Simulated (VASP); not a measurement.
# Ta9O2 in VASP: notebook, part 2 of 2

VASP 6.6.1. The steps go on from the part before.

## 3. Core levels, LDA

File INCAR:

```
PREC = Accurate
ENCUT = 520
EDIFF = 1E-7
ISMEAR = 1
SIGMA = 0.1
LREAL = F
LASPH = T
NELM = 60
ALGO = Normal
ISIF = 2
LWAVE = F
LCHARG = F
ICORELEVEL = 1
KPAR = 2
```

File KPOINTS:

```
regular mesh
0
Gamma
  12 12 1
```

File POSCAR:

```
Ta9O2                                   
1.0
    1.6600000000      2.3475945135      0.0000000000
   -1.6600000000      2.3475945135      0.0000000000
    0.0000000000      0.0000000000     32.7807561083
  Ta              O             
     9     2
Direct
     0.9518710659038492    0.9518710659038492    0.2131897662704275
     0.5041157774338547    0.5041157774338547    0.2856120188284683
     0.0177740939744293    0.0177740939744293    0.3568905801033738
     0.5163104386368104    0.5163104386368104    0.4284907424090983
     0.0157952250989270    0.0157952250989270    0.5000000000000000
     0.5163104386368104    0.5163104386368104    0.5715092575909014
     0.0177740939744293    0.0177740939744293    0.6431094198966264
     0.5041157774338547    0.5041157774338547    0.7143879811715320
     0.9518710659038492    0.9518710659038492    0.7868102337295723
     0.3320310115015911    0.3320310115015911    0.8196674836042425
     0.3320310115015911    0.3320310115015911    0.1803325163957577
```

Potentials or basis: VASP PAW LDA potentials, release 64 (Ta_pv, O).

Run with:

```bash
$ cat potpaw_LDA.64/Ta_pv/POTCAR potpaw_LDA.64/O/POTCAR > POTCAR
$ mpirun -np 2 vasp_std > vasp.out
```

OUTCAR:

```text
PREC = Accurate
   ENCUT = 520
   EDIFF = 1E-7
   ISMEAR = 1
   LREAL = F
   LASPH = T
   NELM = 60
   ISIF = 2

 ion  position               nearest neighbor table
   1  0.952  0.952  0.213-  11 2.06  11 2.06  11 2.08   2 2.91   2 2.91   2 3.17   2 3.52
   2  0.504  0.504  0.286-   3 2.87   3 2.87   1 2.91   1 2.91   1 3.17   3 3.27   3 3.36   1 3.52

   3  0.018  0.018  0.357-   2 2.87   2 2.87   4 2.87   4 2.87   2 3.27   4 3.31   4 3.32   2 3.36

   4  0.516  0.516  0.428-   5 2.87   5 2.87   3 2.87   3 2.87   3 3.31   5 3.32   5 3.32   3 3.32
[... 5 lines left out ...]
   7  0.018  0.018  0.643-   8 2.87   8 2.87   6 2.87   6 2.87   8 3.27   6 3.31   6 3.32   8 3.36

   8  0.504  0.504  0.714-   7 2.87   7 2.87   9 2.91   9 2.91   9 3.17   7 3.27   7 3.36   9 3.52

   9  0.952  0.952  0.787-  10 2.06  10 2.06  10 2.08   8 2.91   8 2.91   8 3.17   8 3.52
  10  0.332  0.332  0.820-   9 2.06   9 2.06   9 2.08
  11  0.332  0.332  0.180-   1 2.06   1 2.06   1 2.08

  LATTYP: Found a base centered orthorhombic cell.
 ALAT       =     3.3200000000
[... 245 lines left out ...]
      3     -32.3208      2.00000
      4     -32.3208      2.00000
      5     -32.1511      2.00000
      6     -32.0890      2.00000
[... 252 lines left out ...]
     52       1.3346      2.00000
     53       1.3427      2.00000

------------------------ aborting loop because EDIFF is reached ----------------------------------------

  FORCE on cell =-STRESS in cart. coord.  units (eV):
  Direction    XX          YY          ZZ          XY          YZ          ZX
  --------------------------------------------------------------------------------------
  -------------------------------------------------------------------------------------
  Total      -12.3298874     -5.6822976    -11.4344614      0.0000000      0.0000000      0.0000000
  in kB      -77.3195922    -35.6331668    -71.7044584      0.0000000      0.0000000      0.0000000
  external PRESSURE =     -61.5524058 kB  Pullay stress =       0.0000000 kB

 VOLUME and BASIS-vectors are now :
 -----------------------------------------------------------------------------
  energy-cutoff  :      520.00
  volume of cell :      255.49
      direct lattice vectors                 reciprocal lattice vectors
     1.660000000  2.347594513  0.000000000     0.301204819  0.212983970  0.000000000
    -1.660000000  2.347594513  0.000000000    -0.301204819  0.212983970  0.000000000
     0.000000000  0.000000000 32.780756108     0.000000000  0.000000000  0.030505703

 POSITION                                       TOTAL-FORCE (eV/Angst)
 -----------------------------------------------------------------------------------
      0.00000      4.46921      6.98852         0.000000      0.076966     -0.372980
      0.00000      2.36692      9.36258         0.000000     -0.030997      0.076311
      0.00000      0.08345     11.69914         0.000000      0.009141     -0.007186
      0.00000      2.42418     14.04625         0.000000      0.013532     -0.003046
      0.00000      0.07416     16.39038         0.000000     -0.005179      0.000000
      0.00000      2.42418     18.73451         0.000000      0.013532      0.003046
      0.00000      0.08345     21.08161         0.000000      0.009141      0.007186
      0.00000      2.36692     23.41818         0.000000     -0.030997     -0.076311
      0.00000      4.46921     25.79223         0.000000      0.076966      0.372980
      0.00000      1.55895     26.86932         0.000000     -0.066052     -0.828662
      0.00000      1.55895      5.91144         0.000000     -0.066052      0.828662
 -----------------------------------------------------------------------------------
    total drift:                                0.000000     -0.001195     -0.000000

  FREE ENERGIE OF THE ION-ELECTRON SYSTEM (eV)
  ---------------------------------------------------
  free  energy   TOTEN  =      -133.2168610519 eV

  energy  without entropy=     -133.2177492535  energy(sigma->0) =     -133.21715712
```

It took 9.9 min on 2 MPI ranks of Intel Xeon Platinum 8559C (Emerald Rapids), shared host; peak memory 0.63 GiB.

Results:

```
Free energy            : -133.2169 eV
Largest force          : 0.831 eV/Å
Band gap on the k mesh : none (metal or under the smearing width)
```

Forces in eV/Å, atoms in the order of the input:
```
Ta   0.000  0.077 -0.373
Ta   0.000 -0.031  0.076
Ta   0.000  0.009 -0.007
Ta   0.000  0.014 -0.003
Ta   0.000 -0.005  0.000
Ta   0.000  0.014  0.003
Ta   0.000  0.009  0.007
Ta   0.000 -0.031 -0.076
Ta   0.000  0.077  0.373
O    0.000 -0.066 -0.829
O    0.000 -0.066  0.829
```

Core levels (eV, on the scale of the bands):
```
atom                                                                                                                          levels
1 Ta  1s -66876.7, 2s -11496.9, 2p -10089.7, 3s -2629.3, 3p -2209.8, 3d -1718.5, 4s -529.6, 4p -391.7, 4d -214.6, 4f -18.1, 5s -65.8
2 Ta  1s -66875.9, 2s -11496.0, 2p -10088.9, 3s -2628.4, 3p -2209.0, 3d -1717.6, 4s -528.8, 4p -390.8, 4d -213.8, 4f -17.3, 5s -64.9
3 Ta  1s -66875.8, 2s -11496.0, 2p -10088.8, 3s -2628.4, 3p -2208.9, 3d -1717.6, 4s -528.7, 4p -390.7, 4d -213.7, 4f -17.2, 5s -64.8
4 Ta  1s -66875.8, 2s -11495.9, 2p -10088.8, 3s -2628.4, 3p -2208.9, 3d -1717.6, 4s -528.7, 4p -390.7, 4d -213.7, 4f -17.2, 5s -64.8
5 Ta  1s -66875.8, 2s -11495.9, 2p -10088.8, 3s -2628.4, 3p -2208.9, 3d -1717.6, 4s -528.7, 4p -390.7, 4d -213.7, 4f -17.2, 5s -64.8
6 Ta  1s -66875.8, 2s -11495.9, 2p -10088.8, 3s -2628.4, 3p -2208.9, 3d -1717.6, 4s -528.7, 4p -390.7, 4d -213.7, 4f -17.2, 5s -64.8
```

Caveat: an odd number of electrons without spin polarisation forces a metal; a magnetic or distorted state may lie lower. Spin-orbit coupling is left out, which matters for the levels of Ta.
